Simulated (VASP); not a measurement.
A run of VASP 6.6.1:

Contents of INCAR:

```
SYSTEM = Nb4HCS8O
PREC = Accurate ; ENCUT = 520
EDIFF = 1E-7 ; ISMEAR = -1
SIGMA = 0.05 ; LREAL = Auto
LASPH = .True. ; NELM = 100
ALGO = Fast ; ISIF = 2
LWAVE = .False. ; LCHARG = .True.
GGA = PE ; IVDW = 12
LELF = .True. ; LVHAR = .True.
NBANDS = 68
```

File KPOINTS:

```
Automatic mesh
0
Gamma
  3 3 1
  0 0 0
```

POSCAR

```
Nb4HCS8O
1.0
    6.7000000000      0.0000000000      0.0000000000
   -3.3500000000      5.8023700000      0.0000000000
    0.0000000000      0.0000000000     15.1500000000
Nb S C H O
4 8 1 1 1
Direct
    0.0335949282      0.0083241848      0.1611815182
    0.0585227953      0.4898515607      0.1700660066
    0.5388181541     -0.0105129456      0.1527788779
    0.5563172686      0.5146345373      0.1499669967
    0.3733369357      0.1721365580      0.2571353135
    0.3503702847      0.1474569874      0.0537953795
    0.3558914510      0.6049769318      0.2643828383
    0.3839681550      0.6773094442      0.0433993399
    0.8702506271      0.1436654333      0.2592871287
    0.8818845686      0.1783064506      0.0557557756
    0.8967777123      0.6559733350      0.2698481848
    0.9049796998      0.6774817876      0.0690561056
    0.3874483234      0.2063294826      0.3792145215
    0.4921343656      0.3833433580      0.3892013201
    0.2268649797      0.0260583175      0.4146204620
```

Potentials or basis: VASP PAW PBE potentials, release 64 (Nb_sv, S, C, H, O).

Run with:

```bash
$ cat potpaw_PBE.64/Nb_sv/POTCAR potpaw_PBE.64/S/POTCAR potpaw_PBE.64/C/POTCAR potpaw_PBE.64/H/POTCAR potpaw_PBE.64/O/POTCAR > POTCAR
$ mpirun -np 1 vasp_std > vasp.out
```

Hardware: 1 thread of Intel(R) Xeon(R) 6975P-C (Granite Rapids), with other jobs on the host.

**Question.** Estimate the wall time of this run.

**Answer.** Run time: 7.2 min on 1 thread of Intel(R) Xeon(R) 6975P-C (Granite Rapids), on a shared host, peak memory 0.74 GiB. Counts: scf iterations 39, k points 5.
